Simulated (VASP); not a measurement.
Crystal: Li5Pb3.

```
Li Pb
1.0
     0.00000    4.61875    4.61875
     4.61875    0.00000    4.61875
     4.61875    4.61875    0.00000
Li Pb
5 3
Direct
  0.00000 0.00000 0.00000
  0.00000 0.00000 0.50000
  0.00000 0.50000 0.50000
  0.50000 0.50000 0.00000
  0.50000 0.50000 0.50000
  0.00000 0.50000 0.00000
  0.50000 0.00000 0.00000
  0.50000 0.00000 0.50000
```

| Quantity | Value |
| --- | --- |
| Program | VASP 6.6.1 |
| Task | relaxation of volume and atoms at fixed shape |
| Functional | PBEsol |
| Potentials or basis | VASP PAW PBE potentials, release 64 (Li_sv, Pb_d) |
| Cutoff | 750 eV |
| k mesh | 5 × 5 × 5 |
| Occupations | methfessel-paxton, width 0.1 eV |
| Spin | no spin polarisation |

At the start: pressure -3.4 GPa; volume 24.63 Å³/atom.

**Question.** How do energy, volume and symmetry change on relaxing?

**Answer.** Over 4 steps the energy falls by 42.2 meV/atom and the volume is 21.11 Å³/atom (-14.3 %); space group I4/mmm (No. 139, to 0.1 Å) before and after.

Step by step:
```csv
step,energy change (eV),largest force (eV/Å),pressure (GPa),volume (Å³)
1,0.0000,0.0000,-3.36,197.06
2,-0.2465,0.0000,-2.02,182.69
3,-0.3355,0.0000,-0.35,171.09
4,-0.3376,0.0000,0.03,168.91
```

Final structure:
```cif
data_structure
_symmetry_space_group_name_H-M 'P 1'
_symmetry_Int_Tables_number 1
_cell_length_a 6.2047
_cell_length_b 6.2047
_cell_length_c 6.2047
_cell_angle_alpha 60.000
_cell_angle_beta 60.000
_cell_angle_gamma 60.000
_cell_volume 168.91
loop_
_atom_site_label
_atom_site_type_symbol
_atom_site_fract_x
_atom_site_fract_y
_atom_site_fract_z
_atom_site_occupancy
Li1 Li 0.00000 0.00000 0.00000 1
Li2 Li 0.00000 0.00000 0.50000 1
Li3 Li 0.00000 0.50000 0.50000 1
Li4 Li 0.50000 0.50000 0.00000 1
Li5 Li 0.50000 0.50000 0.50000 1
Pb1 Pb 0.00000 0.50000 0.00000 1
Pb2 Pb 0.50000 0.00000 0.00000 1
Pb3 Pb 0.50000 0.00000 0.50000 1
```

Caveat: the PAW data sets were made with another functional, which shifts forces and pressure a little.

The PBEsol cell relaxation behind this (8 atoms in its input) took 7.4 min (wall time) on one MPI rank of Intel Xeon 6975P-C (Granite Rapids). The command was `mpirun -np 1 vasp_std > vasp.out`. The host was shared with other jobs, which can slow a run.
